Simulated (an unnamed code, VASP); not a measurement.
# SiCl (Cl-SiSi-Cl chair, 1 layer): VASP beside the unnamed code, part 2 of 2

Wanted: the spread between two codes on one cell, functional and k mesh. Of the first pair: The structure shown is the start of the unnamed-code relaxation below; VASP solves that cell, so the two are compared at the walk's first step.

VASP 6.6.1 and the unnamed code.

So far: The starting structure; the unnamed code: relaxation, PBE; VASP: single point, PBE, start cell, pair 1.

## 3. VASP: single point, PBE, start cell, pair 1 (continued)

Level of this step: PBE; plane waves and PAW (Cl, Si) (VASP).

Numbers of over 12 decimals in the logs are rounded to 6 here.

OUTCAR, selected parts (step 3):

```text
ion  position               nearest neighbor table
   1  0.667  0.333  0.381-   3 2.13
   2  0.333  0.667  0.619-   4 2.13
   3  0.667  0.333  0.482-   1 2.13   4 2.24   4 2.24   4 2.24
   4  0.333  0.667  0.518-   2 2.13   3 2.24   3 2.24   3 2.24

  LATTYP: Found a hexagonal cell.
 ALAT       =     3.6630000000
 C/A-ratio  =     5.7330057330

 Subroutine GETGRP returns: Found 12 space group operations
 (whereof 12 operations were pure point group operations)

The static configuration has the point symmetry D_3d.

 Found     19 irreducible k-points:

   k-points           NKPTS =     19   k-points in BZ     NKDIM =     19   number of bands    NBANDS=     17

   dimension x,y,z NGX =    24 NGY =   24 NGZ =  140
   dimension x,y,z NGXF=    48 NGYF=   48 NGZF=  280

   ENCUT  =  400.0 eV  29.40 Ry    5.42 a.u.   5.97  5.97 34.25*2*pi/ulx,y,z

   NELECT =      22.0000    total number of electrons

 k-points in reciprocal lattice and weights: Automatic mesh
   0.00000000  0.00000000  0.00000000       0.007
   0.08333333  0.00000000  0.00000000       0.042
   0.16666667 -0.00000000  0.00000000       0.042
   0.25000000 -0.00000000  0.00000000       0.042
   0.33333333 -0.00000000  0.00000000       0.042
   0.41666667  0.00000000  0.00000000       0.042
   0.50000000 -0.00000000  0.00000000       0.021
   0.08333333  0.08333333  0.00000000       0.042
   0.16666667  0.08333333  0.00000000       0.083
[...]
0.33333333  0.25000000  0.00000000       0.083
   0.33333333  0.33333333  0.00000000       0.014

 dipolmoment           0.000000      0.000000     -0.000000 electrons x Angstroem

 average (electrostatic) potential at core
       1 -97.9932       2 -97.9932       3 -91.6559       4 -91.6559

 E-fermi :  -1.9120

 k-point     1 :       0.0000    0.0000    0.0000
  band No.  band energies     occupation
    ...
      7      -4.7292      2.00000
      8      -4.4480      2.00000
      9      -4.4480      2.00000
     10      -2.4121      1.99991
     11      -2.4121      1.99991
     12      -1.4513      0.00020
     13       1.2412      0.00000
     14       1.2412      0.00000
     15       1.7138      0.00000
     16       2.7648      0.00000
    ...

 k-point     2 :       0.0833    0.0000    0.0000
  band No.  band energies     occupation
    ...
      7      -4.7973      2.00000
      8      -4.5828      2.00000
      9      -4.4736      2.00000
     10      -2.9093      2.00000
     11      -2.5494      1.99999
     12      -1.2386      0.00000
     13       1.0977      0.00000
     14       1.5766      0.00000
     15       2.1541      0.00000
     16       2.8549      0.00000
    ...

 k-point     3 :       0.1667   -0.0000    0.0000
  band No.  band energies     occupation
    ...
      7      -4.9749      2.00000
      8      -4.9231      2.00000
      9      -4.5462      2.00000
     10      -3.7582      2.00000
     11      -2.8402      2.00000
     12      -0.9429      0.00000
     13       0.7006      0.00000
     14       2.4309      0.00000
     15       2.9856      0.00000
     16       3.2107      0.00000
    ...

  Total        6.0103469      6.0103467     -3.2310176     -0.0000000     -0.0000000     -0.0000000
  in kB       39.4626611     39.4626597    -21.2141749     -0.0000000     -0.0000000     -0.0000000
  external PRESSURE =      19.2370486 kB  Pullay stress =       0.0000000 kB

  energy-cutoff  :      400.00
  volume of cell :      244.02
      direct lattice vectors                 reciprocal lattice vectors
     3.663000000  0.000000000  0.000000000     0.273000273  0.157616784  0.000000000
    -1.831500000  3.172251000  0.000000000     0.000000000  0.315233568  0.000000000
     0.000000000  0.000000000 21.000000000     0.000000000  0.000000000  0.047619048

 POSITION                                       TOTAL-FORCE (eV/Angst)
 -----------------------------------------------------------------------------------
      1.83150      1.05742      8.00000        -0.000000      0.000000      0.884365
     -0.00000      2.11483     13.00000         0.000000     -0.000000     -0.884365
      1.83150      1.05742     10.13000         0.000000      0.000000     -1.664576
     -0.00000      2.11483     10.87000        -0.000000     -0.000000      1.664576
 -----------------------------------------------------------------------------------
    total drift:                                0.000000     -0.000000     -0.000000

  FREE ENERGIE OF THE ION-ELECTRON SYSTEM (eV)
  ---------------------------------------------------
  free  energy   TOTEN  =       -16.7728592004 eV

  energy  without entropy=      -16.7728575465  energy(sigma->0) =      -16.77285837

 vacuum level on the upper side and lower side of the slab         3.333         3.333

 total charge
# of ion       s       p       d       tot
------------------------------------------
    1        1.607   3.497   0.000   5.104
    2        1.607   3.497   0.000   5.104
    3        0.752   0.976   0.000   1.728
    4        0.752   0.976   0.000   1.728
--------------------------------------------------
tot          4.718   8.945   0.000  13.663

[... 3 further parts left out ...]
```

## 4. Differences

Known differences besides the potentials themselves: the cutoff is 420 eV in the unnamed code and 400 eV in VASP. Total energies have different zeros and are not compared.

Forces (eV/Å; atoms numbered as in POSCAR):

```
atom       unnamed x, y, z          VASP x, y, z
 Cl1   0.000, 0.000, 0.849   0.000, 0.000, 0.884
 Cl2  0.000, 0.000, -0.849  0.000, 0.000, -0.884
 Si3  0.000, 0.000, -1.640  0.000, 0.000, -1.665
 Si4   0.000, 0.000, 1.640   0.000, 0.000, 1.665
```

The forces differ by 17 meV/Å r.m.s., which is 2.3 % of the r.m.s. force of 0.770 eV/Å (both taken over all components). Where the cell holds vacuum, a pressure given here is an average over it and none of the material.

## 5. The unnamed code: relaxation, PBE

This run makes the geometry at which the two programs are then compared.

The structure compared here is the end of the unnamed-code relaxation.

This is the run of step 2 again, met here at its other cell.

## 6. VASP: single point, PBE, cell relaxed in part, pair 2

The same cell, functional, mesh and smearing now go to VASP, with its own data sets.

INCAR reads:

```
SYSTEM = SiCl
PREC = Accurate
ENCUT = 500
EDIFF = 1E-06
NELM = 120
ISMEAR = -1
SIGMA = 0.05
LREAL = .FALSE.
ALGO = Normal
GGA = PE
NBANDS = 17
LORBIT = 11
LWAVE = .FALSE.
LCHARG = .FALSE.
ISIF = 2
LDIPOL = .TRUE.
IDIPOL = 3
DIPOL = 0.5 0.5 0.5
LVHAR = .TRUE.
LASPH = .TRUE.
GGA_COMPAT = .FALSE.
EFERMI = MIDGAP
NELMDL = -8
```

POSCAR reads:

```
SiCl
1.0
    3.9431840487      0.0000000000      0.0000000000
   -1.9715920243      3.4148975579      0.0000000000
    0.0000000000      0.0000000000     21.0000000000
Cl Si
2 2
Direct
    0.6666666667      0.3333333333      0.3837282207
    0.3333333333      0.6666666667      0.6162716843
    0.6666666667      0.3333333333      0.4827859714
    0.3333333333      0.6666666667      0.5172141236
```

KPOINTS reads:

```
Automatic mesh
0
Gamma
12 12 1
0 0 0
```

PAW data sets: Cl and Si (PBE family, release 64).

On the command line:

```
> mpirun -np 1 vasp_std
```

The log of the run:

```text
[... set-up lines as in an earlier step ...]
 entering main loop
       N       E                     dE             d eps       ncg     rms          rms(c)
DAV:   1     0.166504773711E+03    0.16650E+03   -0.74735E+03   646   0.916E+02
DAV:   2     0.861610416447E+01   -0.15789E+03   -0.15346E+03   945   0.173E+02
DAV:   3    -0.168954693786E+02   -0.25512E+02   -0.25360E+02   790   0.799E+01
DAV:   4    -0.174908717186E+02   -0.59540E+00   -0.59418E+00   917   0.153E+01
[...]
DAV:  23    -0.172310175123E+02   -0.35081E-05   -0.87508E-08   716   0.131E-03    0.874E-04
DAV:  24    -0.172310196228E+02   -0.21105E-05   -0.49417E-08   692   0.112E-03    0.472E-04
DAV:  25    -0.172310198281E+02   -0.20526E-06   -0.60109E-09   685   0.426E-04
   1 F= -.17231020E+02 E0= -.17231020E+02  d E =-.910066E-07
```

OUTCAR, selected parts (step 6):

```text
  Total       -0.0135365     -0.0135365     -0.2285296     -0.0000000      0.0000000      0.0000000
  in kB       -0.0766960     -0.0766960     -1.2948188     -0.0000000      0.0000000      0.0000000
  external PRESSURE =      -0.4827370 kB  Pullay stress =       0.0000000 kB

 POSITION                                       TOTAL-FORCE (eV/Angst)
 -----------------------------------------------------------------------------------
      1.97159      1.13830      8.05829         0.000000     -0.000000      0.045627
     -0.00000      2.27660     12.94171         0.000000     -0.000000     -0.045627
      1.97159      1.13830     10.13851        -0.000000     -0.000000     -0.042915
     -0.00000      2.27660     10.86150        -0.000000      0.000000      0.042915
 -----------------------------------------------------------------------------------
    total drift:                                0.000000     -0.000000      0.002114

  FREE ENERGIE OF THE ION-ELECTRON SYSTEM (eV)
  ---------------------------------------------------
  free  energy   TOTEN  =       -17.2310198281 eV

  energy  without entropy=      -17.2310197371  energy(sigma->0) =      -17.23101978

[... 1 part as in an earlier step ...]

[... 2 further parts left out ...]
[key lines of the parts left out:]
E-fermi :  -2.2671
```

## 7. Differences

What differs besides the data sets and the points named for the pairs above, as far as they apply: the cutoff is 420 eV in the unnamed code and 500 eV in VASP; the unnamed code's pressure holds a Pulay correction, VASP's none. Total energies have different zeros and are not compared.

The two programs side by side:

```
              quantity  unnamed  VASP  difference
        pressure (GPa)    0.02  -0.05       +0.06
gap on the k mesh (eV)   1.275  1.280      -0.006
```

Forces (eV/Å; atoms numbered as in POSCAR):

```
atom       unnamed x, y, z          VASP x, y, z
 Cl1   0.000, 0.000, 0.000   0.000, 0.000, 0.046
 Cl2   0.000, 0.000, 0.000  0.000, 0.000, -0.046
 Si3   0.000, 0.000, 0.001  0.000, 0.000, -0.043
 Si4  0.000, 0.000, -0.001   0.000, 0.000, 0.043
```

The forces differ by 26 meV/Å r.m.s., where the r.m.s. force is 0.000 eV/Å in the unnamed code and 0.026 eV/Å in VASP: the atoms lie near their places of rest in the unnamed code, so a percentage would say little (all taken over all components). A gap on the mesh is an upper bound, since the band edges may lie between its points. Where the cell holds vacuum, a pressure given here is an average over it and none of the material.

## 8. Outcome

```yaml
r_m_s_force_difference_single_point_pbe_start_cell_pair_1: 2.3 % of the r.m.s. force
r_m_s_force_difference_single_point_pbe_cell_relaxed_in_part_pair_2: 26 meV/Å
```

What this shows: The r.m.s. force difference is 26 meV/Å (single point, PBE, cell relaxed in part, pair 2), beyond the 12 meV/Å picked in this series as the mark of a large difference. What causes the difference of the single point, PBE, cell relaxed in part, pair 2 pair stays open here. Such differences can come from data sets, numerical settings and the points named under the comparisons, not from the functional's error against experiment.

[Lines on the potential files, build, host, timing and source positions are cut from VASP's logs without a mark.]

[Logs are printed without paths, hosts, clocks, repeated set-up lines and the standing remarks that a program may print on its own settings, such as how far it seeks lower states.]

[Hosts, paths, dates, database ids (printed as entryN), source tags and the programs' standing remarks are cut or masked in the printed files.]

[VASP runs that did not converge can be left out without a line of their own.]
